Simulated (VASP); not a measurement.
Computed with PBE GGA, VASP's PBE PAW potentials (set 64) (plane waves; VASP).

VASP ran on this input.

File KPOINTS:
```
Automatic mesh
0
Gamma
10 10 10
0 0 0
```

**INCAR**
```
ALGO  =  Normal
EDIFF  =  1E-7
ENCUT  =  480
GGA  =  PE
ISIF  =  2
ISMEAR  =  1
LASPH  =  .TRUE.
LCHARG  =  .FALSE.
LMAXMIX  =  4
LREAL  =  .FALSE.
LWAVE  =  .FALSE.
NELM  =  100
PREC  =  Accurate
SIGMA  =  0.1
SYSTEM  =  Sn
```

**POSCAR**
```
Sn
1
   -0.0000000000     3.3262222738     3.3262222738
    3.3262222738     0.0000000000     3.3262222738
    3.3262222738     3.3262222738     0.0000000000
Sn
2
Direct
  0.0225481023  -0.0225481023   0.0225481023
  0.2500000000   0.2500000000   0.2500000000
```

POTCAR, in this order: Sn_d (PBE.64 set). Program: vasp_std.

The resulting files:

### OUTCAR
```
 ion  position               nearest neighbor table
   1  0.023  0.977  0.023-   2 2.80   2 2.80   2 2.97   2 2.97
   2  0.250  0.250  0.250-   1 2.80   1 2.80   1 2.97   1 2.97
  LATTYP: Found a face centered cubic cell.
 ALAT       =     6.6524445476
 Subroutine PRICEL returns:
 Original cell was already a primitive cell.
 Subroutine GETGRP returns: Found  8 space group operations
The static configuration has the point symmetry C_2v.
 The point group associated with its full space group is D_2h.
The dynamic configuration has the point symmetry C_2v.
 Subroutine INISYM returns: Found  8 space group operations
 Subroutine IBZKPT returns following result:
 Found    171 irreducible k-points:

 Following reciprocal coordinates:
            Coordinates               Weight
  0.000000  0.000000  0.000000      1.000000
  0.100000  0.000000  0.000000      4.000000
  0.000000  0.100000  0.000000      4.000000
  0.200000  0.000000  0.000000      4.000000
  0.000000  0.200000  0.000000      4.000000
  0.300000  0.000000  0.000000      4.000000
  0.000000  0.300000  0.000000      4.000000
  0.400000  0.000000  0.000000      4.000000
  0.000000  0.400000  0.000000      4.000000
  0.500000  0.000000  0.000000      2.000000
  0.000000  0.500000  0.000000      2.000000
  0.100000  0.100000  0.000000      4.000000
  0.100000  0.000000  0.100000      2.000000
  0.200000  0.100000  0.000000      8.000000
  0.000000  0.200000  0.100000      8.000000
  0.100000  0.000000  0.200000      4.000000
  0.200000  0.100000  0.200000      4.000000
  0.300000  0.100000  0.000000      8.000000
  0.000000  0.300000  0.100000      8.000000
  0.100000  0.000000  0.300000      4.000000
  0.300000  0.200000  0.300000      4.000000
  0.400000  0.100000  0.000000      8.000000
  0.000000  0.400000  0.100000      8.000000
...
```

**OSZICAR**
```
       N       E                     dE             d eps       ncg     rms          rms(c)
DAV:   1     0.199355695333E+03    0.19936E+03   -0.14354E+04  6158   0.210E+03
DAV:   2     0.112135561556E+02   -0.18814E+03   -0.18604E+03  6158   0.419E+02
DAV:   3    -0.706544161494E+01   -0.18279E+02   -0.18178E+02  6942   0.142E+02
DAV:   4    -0.764163925323E+01   -0.57620E+00   -0.57552E+00  6922   0.276E+01
DAV:   5    -0.766431459723E+01   -0.22675E-01   -0.22675E-01  8362   0.510E+00    0.292E+00
DAV:   6    -0.763195468171E+01    0.32360E-01   -0.27622E-02  7478   0.239E+00    0.171E+00
DAV:   7    -0.761638705484E+01    0.15568E-01   -0.44993E-02  6474   0.251E+00    0.165E-01
DAV:   8    -0.761804106969E+01   -0.16540E-02   -0.54873E-03  6602   0.999E-01    0.591E-02
DAV:   9    -0.761847203695E+01   -0.43097E-03   -0.62458E-04  7802   0.163E-01    0.166E-02
DAV:  10    -0.761848849220E+01   -0.16455E-04   -0.44399E-05  7196   0.718E-02    0.589E-03
DAV:  11    -0.761849370317E+01   -0.52110E-05   -0.94945E-06  6340   0.223E-02    0.168E-03
DAV:  12    -0.761849382319E+01   -0.12002E-06   -0.21788E-07  5500   0.527E-03    0.584E-04
DAV:  13    -0.761849378996E+01    0.33227E-07   -0.81644E-08  4908   0.243E-03
   1 F= -.76184938E+01 E0= -.76184677E+01  d E =-.782804E-04
```

**OUTCAR**
```
------------------------ aborting loop because EDIFF is reached ----------------------------------------
  FORCE on cell =-STRESS in cart. coord.  units (eV):
  Direction    XX          YY          ZZ          XY          YZ          ZX
  --------------------------------------------------------------------------------------
  Total        0.2248504      0.0233477      0.2248504      0.0000000      0.0000000      1.1096955
  in kB        4.8946376      0.5082431      4.8946376      0.0000000      0.0000000     24.1563105
  external PRESSURE =       3.4325061 kB  Pullay stress =       0.0000000 kB
  volume of cell :       73.60
      direct lattice vectors                 reciprocal lattice vectors
     0.000000000  3.326222274  3.326222274    -0.150320682  0.150320682  0.150320682
     3.326222274  0.000000000  3.326222274     0.150320682 -0.150320682  0.150320682
     3.326222274  3.326222274  0.000000000     0.150320682  0.150320682 -0.150320682
 POSITION                                       TOTAL-FORCE (eV/Angst)
 -----------------------------------------------------------------------------------
      3.32622      0.15000      3.32622         0.000000     -0.988826      0.000000
      1.66311      1.66311      1.66311        -0.000000      0.988826     -0.000000
 -----------------------------------------------------------------------------------
    total drift:                                0.000000      0.000018      0.000000
  FREE ENERGIE OF THE ION-ELECTRON SYSTEM (eV)
  ---------------------------------------------------
  free  energy   TOTEN  =        -7.6184937900 eV

  energy  without entropy=       -7.6184155096  energy(sigma->0) =       -7.61846770
```
(Selected blocks of OUTCAR.)

OUTCAR:
```
 val. band max:        4.8784700059   @ k =  -0.1000   0.1000   0.0000

 cond. band min:       4.9237301434   @ k =   0.0000   0.5000   0.0000


 Fermi energy:         4.9177003668

 k-point     1 :       0.0000    0.0000    0.0000
  band No.  band energies     occupation
      1     -16.7215      2.00000
      2     -16.6986      2.00000
      3     -16.6456      2.00000
      4     -16.6407      2.00000
      5     -16.6338      2.00000
      6     -16.4047      2.00000
      7     -16.3825      2.00000
      8     -16.3731      2.00000
      9     -16.3727      2.00000
     10     -16.3638      2.00000
     11      -5.2610      2.00000
     12       3.7441      2.00000
     13       4.5092      2.00000
     14       5.0093     -0.02825
     15       5.4322     -0.00000
     16       6.6463     -0.00000
     17       6.9945      0.00000
     18       7.4278      0.00000

 k-point     2 :       0.1000    0.0000    0.0000
  band No.  band energies     occupation
      1     -16.7249      2.00000
      2     -16.6998      2.00000
      3     -16.6438      2.00000
      4     -16.6357      2.00000
      5     -16.6281      2.00000
      6     -16.4073      2.00000
      7     -16.3939      2.00000
      8     -16.3837      2.00000
      9     -16.3647      2.00000
     10     -16.3540      2.00000
     11      -5.1755      2.00000
     12       3.0041      2.00000
     13       4.3821      2.00000
     14       4.9426      0.59272
     15       5.3356     -0.00000
     16       6.9956      0.00000
     17       7.3870      0.00000
     18       7.6172      0.00000

 k-point     3 :       0.0000    0.1000    0.0000
  band No.  band energies     occupation
      1     -16.7274      2.00000
      2     -16.7030      2.00000
      3     -16.6621      2.00000
      4     -16.6232      2.00000
      5     -16.6212      2.00000
      6     -16.4136      2.00000
      7     -16.4007      2.00000
      8     -16.3691      2.00000
      9     -16.3665      2.00000
...
```

Unless said otherwise, spin-orbit coupling is left out, though it shifts the bands of the heavy elements here.

The compound is Sn in the diamond structure, grey tin, stable below 13 °C. In this cell one atom was moved by 0.15 Å along y on purpose. Bands cross the Fermi level, so the run gives a metal: the printed band maximum and minimum are only the levels on the k-mesh just below and above the Fermi energy, not the edges of a gap.
